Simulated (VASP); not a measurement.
Calculation: r2SCAN meta-GGA, VASP's PBE PAW potentials (set 64) (plane waves; VASP).

Input for VASP

File KPOINTS:
```
Automatic mesh
0
Gamma
8 8 8
0 0 0
```

INCAR:
```
SYSTEM = Cs
PREC = Accurate; ENCUT = 480; LREAL = F
LASPH = T
EDIFF = 1E-7; NELM = 100; ALGO = Normal
LMAXMIX = 4; LMIXTAU = T
ISMEAR = 1; SIGMA = 0.1
METAGGA = R2SCAN
ISIF = 2
LWAVE = F; LCHARG = F
```

POSCAR:
```
Cs
1
   -3.1277124645     3.0807967775     3.0807967775
    3.1277124645    -3.1746281515     3.1746281515
    3.1277124645     3.1746281515    -3.1746281515
Cs
1
Direct
  0.0000000000   0.0000000000   0.0000000000
```

POTCAR, in this order: Cs_sv (PBE.64 set). Program: vasp_std.

The run wrote:

OSZICAR:
```
       N       E                     dE             d eps       ncg     rms          rms(c)
DAV:   1     0.311535757693E+02    0.31154E+02   -0.29144E+03  1520   0.754E+02
DAV:   2    -0.214663856744E+02   -0.52620E+02   -0.52014E+02  2088   0.124E+02
DAV:   3    -0.269698647093E+02   -0.55035E+01   -0.54993E+01  1536   0.488E+01
DAV:   4    -0.270545183156E+02   -0.84654E-01   -0.84650E-01  2848   0.748E+00
DAV:   5    -0.270545917396E+02   -0.73424E-04   -0.73424E-04  2016   0.141E-01    0.245E-01
DAV:   6    -0.257807870852E+02    0.12738E+01   -0.98893E-02  1616   0.351E+00    0.244E-01
DAV:   7    -0.245187378645E+02    0.12620E+01   -0.78480E-01  1720   0.554E+00    0.459E-01
DAV:   8    -0.247892738492E+02   -0.27054E+00   -0.63265E-01  1752   0.554E+00    0.107E-01
DAV:   9    -0.249774148936E+02   -0.18814E+00   -0.39453E-01  1600   0.463E+00    0.185E-01
DAV:  10    -0.250127901696E+02   -0.35375E-01   -0.80353E-03  2256   0.101E+00    0.134E-01
DAV:  11    -0.249916692582E+02    0.21121E-01   -0.80907E-03  1912   0.892E-01    0.468E-02
DAV:  12    -0.250071778726E+02   -0.15509E-01   -0.90085E-02  1600   0.298E+00    0.432E-02
DAV:  13    -0.249923614204E+02    0.14816E-01   -0.77010E-03  1704   0.628E-01    0.508E-02
DAV:  14    -0.249966955899E+02   -0.43342E-02   -0.79704E-04  2304   0.152E-01    0.489E-02
DAV:  15    -0.250085397061E+02   -0.11844E-01   -0.68452E-03  1584   0.651E-01    0.505E-02
DAV:  16    -0.250034739247E+02    0.50658E-02   -0.24422E-03  1680   0.409E-01    0.825E-02
DAV:  17    -0.250089746609E+02   -0.55007E-02   -0.11154E-02  1520   0.122E+00    0.122E-01
DAV:  18    -0.250102689354E+02   -0.12943E-02   -0.16755E-03  1584   0.369E-01    0.113E-01
DAV:  19    -0.250152203961E+02   -0.49515E-02   -0.16728E-02  1528   0.139E+00    0.106E-01
DAV:  20    -0.250229816530E+02   -0.77613E-02   -0.93384E-03  1688   0.137E+00    0.662E-02
DAV:  21    -0.250184527154E+02    0.45289E-02   -0.93585E-04  1608   0.372E-01    0.451E-02
DAV:  22    -0.250153380118E+02    0.31147E-02   -0.19655E-03  1544   0.554E-01    0.246E-02
DAV:  23    -0.250143230747E+02    0.10149E-02   -0.15597E-03  1560   0.688E-01    0.126E-02
DAV:  24    -0.250146067672E+02   -0.28369E-03   -0.20857E-04  1632   0.210E-01    0.801E-03
DAV:  25    -0.250120767208E+02    0.25300E-02   -0.44218E-03  1520   0.621E-01    0.731E-03
DAV:  26    -0.250122975831E+02   -0.22086E-03   -0.22479E-04  2136   0.180E-01    0.839E-03
DAV:  27    -0.250123011576E+02   -0.35745E-05   -0.10002E-05  2144   0.306E-02    0.730E-03
DAV:  28    -0.250123287965E+02   -0.27639E-04   -0.41088E-05  1616   0.758E-02    0.493E-03
DAV:  29    -0.250123269543E+02    0.18422E-05   -0.70034E-06  1776   0.252E-02    0.401E-03
DAV:  30    -0.250123276728E+02   -0.71849E-06   -0.63176E-06  1672   0.386E-02    0.305E-03
DAV:  31    -0.250123542011E+02   -0.26528E-04   -0.13549E-05  1608   0.517E-02    0.208E-03
DAV:  32    -0.250123524601E+02    0.17410E-05   -0.24010E-05  1576   0.509E-02    0.177E-03
DAV:  33    -0.250123601945E+02   -0.77344E-05   -0.97545E-06  1568   0.305E-02    0.129E-03
DAV:  34    -0.250123631373E+02   -0.29428E-05   -0.19085E-06  2088   0.170E-02    0.111E-03
DAV:  35    -0.250123560622E+02    0.70751E-05   -0.38571E-06  1632   0.233E-02    0.396E-04
DAV:  36    -0.250123549571E+02    0.11051E-05   -0.35405E-07  1824   0.744E-03    0.218E-04
DAV:  37    -0.250123541502E+02    0.80688E-06   -0.34434E-07  1696   0.582E-03    0.141E-04
DAV:  38    -0.250123540075E+02    0.14267E-06   -0.15847E-07  1728   0.571E-03    0.805E-05
DAV:  39    -0.250123539184E+02    0.89151E-07   -0.35478E-07  1648   0.675E-03
   1 F= -.25012354E+02 E0= -.25011590E+02  d E =-.229222E-02
```

OUTCAR:
```
------------------------ aborting loop because EDIFF is reached ----------------------------------------
  FORCE on cell =-STRESS in cart. coord.  units (eV):
  Direction    XX          YY          ZZ          XY          YZ          ZX
  --------------------------------------------------------------------------------------
  Total        0.0118375      0.0127267      0.0127267      0.0000000      0.0076557      0.0000000
  in kB        0.1549984      0.1666421      0.1666421      0.0000000      0.1002425      0.0000000
  external PRESSURE =       0.1627609 kB  Pullay stress =       0.0000000 kB
  volume of cell :      122.36
      direct lattice vectors                 reciprocal lattice vectors
    -3.127712465  3.080796777  3.080796777     0.000000000  0.162295677  0.162295677
     3.127712465 -3.174628151  3.174628151     0.159861242  0.002398458  0.159897219
     3.127712465  3.174628151 -3.174628151     0.159861242  0.159897219  0.002398458
 POSITION                                       TOTAL-FORCE (eV/Angst)
 -----------------------------------------------------------------------------------
      0.00000      0.00000      0.00000         0.000000      0.000000     -0.000000
 -----------------------------------------------------------------------------------
    total drift:                                0.000000     -0.000000     -0.000000
  FREE ENERGIE OF THE ION-ELECTRON SYSTEM (eV)
  ---------------------------------------------------
  free  energy   TOTEN  =       -25.0123539184 eV

  energy  without entropy=      -25.0100617014  energy(sigma->0) =      -25.01158985
```
(Selected blocks of OUTCAR.)

OUTCAR:
```
 val. band max:        0.4173319528   @ k =  -0.0000   0.2500   0.2500

 cond. band min:       0.4308596556   @ k =   0.2500   0.2500  -0.0000


 Fermi energy:         0.4218625754

 k-point     1 :       0.0000    0.0000    0.0000
  band No.  band energies     occupation
      1     -24.4393      2.00000
      2     -10.8154      2.00000
      3     -10.8141      2.00000
      4     -10.8132      2.00000
      5      -1.3279      2.00000
      6       3.1004      0.00000
      7       3.1503      0.00000
      8       3.2285      0.00000

 k-point     2 :       0.1250    0.0000    0.0000
  band No.  band energies     occupation
      1     -24.4384      2.00000
      2     -10.8314      2.00000
      3     -10.8202      2.00000
      4     -10.8153      2.00000
      5      -1.1518      2.00000
      6       2.9900      0.00000
      7       3.0146      0.00000
      8       3.2738      0.00000

 k-point     3 :       0.2500    0.0000    0.0000
  band No.  band energies     occupation
      1     -24.4362      2.00000
      2     -10.8746      2.00000
      3     -10.8350      2.00000
      4     -10.8150      2.00000
      5      -0.6590      2.00000
      6       2.3196     -0.00000
      7       2.6329      0.00000
      8       3.7725      0.00000

 k-point     4 :       0.3750    0.0000    0.0000
  band No.  band energies     occupation
      1     -24.4340      2.00000
      2     -10.9167      2.00000
      3     -10.8497      2.00000
      4     -10.8147      2.00000
      5       0.0330      2.00000
      6       1.6450     -0.00000
      7       2.3475     -0.00000
      8       3.8873      0.00000

 k-point     5 :       0.5000    0.0000    0.0000
  band No.  band energies     occupation
      1     -24.4331      2.00000
      2     -10.9338      2.00000
      3     -10.8558      2.00000
      4     -10.8146      2.00000
      5       0.5497     -0.07010
      6       1.2058     -0.00000
      7       2.2460     -0.00000
...
```

Unless said otherwise, spin-orbit coupling is left out, though it shifts the bands of the heavy elements here.

The compound is Cs in the bcc structure. This cell was sheared on purpose. The 8 8 8 mesh is coarse for the shear response of a metal at this smearing, so the small shear stress can be far off and shouldn't be used for an elastic constant without a denser mesh. Cs is a metal: the valence and conduction band edges printed are only the levels on the mesh nearest the Fermi energy, not a gap.
